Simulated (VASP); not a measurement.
OSZICAR of a VASP run on Ga35InN36:

### OSZICAR
```
       N       E                     dE             d eps       ncg     rms          rms(c)
DAV:   1    -0.516661523495E+03   -0.51666E+03   -0.22491E+01   375   0.123E+01    0.965E+00
DAV:   2    -0.516820466236E+03   -0.15894E+00   -0.71001E-01   453   0.141E+00    0.669E+00
DAV:   3    -0.516772883946E+03    0.47582E-01   -0.17084E-02   423   0.339E-01    0.389E+00
DAV:   4    -0.516752782916E+03    0.20101E-01   -0.14427E-02   417   0.215E-01    0.220E+00
DAV:   5    -0.516746808434E+03    0.59745E-02   -0.39406E-03   417   0.113E-01    0.122E+00
DAV:   6    -0.516744637440E+03    0.21710E-02   -0.83906E-04   417   0.658E-02    0.677E-01
DAV:   7    -0.516743899130E+03    0.73831E-03   -0.33015E-04   417   0.445E-02    0.374E-01
DAV:   8    -0.516743660434E+03    0.23870E-03   -0.10225E-04   417   0.248E-02    0.208E-01
DAV:   9    -0.516743585355E+03    0.75079E-04   -0.34545E-05   324   0.136E-02    0.114E-01
DAV:  10    -0.516743564525E+03    0.20830E-04   -0.13346E-05   210   0.857E-03    0.624E-02
DAV:  11    -0.516743560396E+03    0.41296E-05   -0.58410E-06   243   0.458E-03
   1 F= -.51674356E+03 E0= -.51674356E+03  d E =-.442532E-18
```

Question: Which electronic solver shows in the log?

Answer: It is blocked Davidson (ALGO = Normal, or the opening steps of other solvers). The INCAR had ALGO = Normal.

Question: Can the final energy be trusted as converged?

Answer: The run converged. It stopped with EDIFF = 1E-5, NELM = 50 (HSE06 screened hybrid, plane waves, VASP's PBE PAW potentials (set 64)).  The cell is charged, with a uniform compensating background. The supercell is sampled at Γ alone, which is coarse: total energies, pressure and levels can be off, energies of defects by several tenths of an eV.

The cell is a supercell with a defect, built from GaN (wurtzite): In_Ga, charge -2. The cell's shape comes from a PBE relaxation. The run is not spin-polarised, so no state with unpaired spins was tried.
